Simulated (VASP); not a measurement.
SnO2 (rutile): the PBEsol highest Γ mode (no LO-TO splitting) against the volume, with shape and ions relaxed at each volume within the rutile symmetry (under strong compression real SnO2 leaves rutile for the CaCl2-type structure, so the smallest volumes are of a held structure); PBEsol's own equilibrium is at 12.211 Å³/atom. VASP (PAW), 520 eV cut-off, Γ-centred mesh of 8×8×11 (6×6×8 at 11.478 Å³/atom and below), Gaussian smearing of 0.010 eV, potentials Sn_d O.  Spin-orbit coupling is left out. Fit ln ω as a straight line in ln V.

```csv
V (Å³/atom),ln(ω/cm⁻¹)
11.112,6.7513
11.478,6.7003
11.845,6.6490
12.211,6.5984
12.577,6.5486
12.944,6.5008
```

Question: Fit the rows as the text says and predict the value at 10.746.

Answer: The slope is -1.65, a mode Grüneisen parameter of 1.65. The line misses the rows by up to 0.0016 and gives 6.8080 at 10.746. The run gave 6.8022, -0.0058 from the line.

Left out are failed runs and those whose mesh is unfit for this quantity.

The compound is SnO2 in the rutile structure.
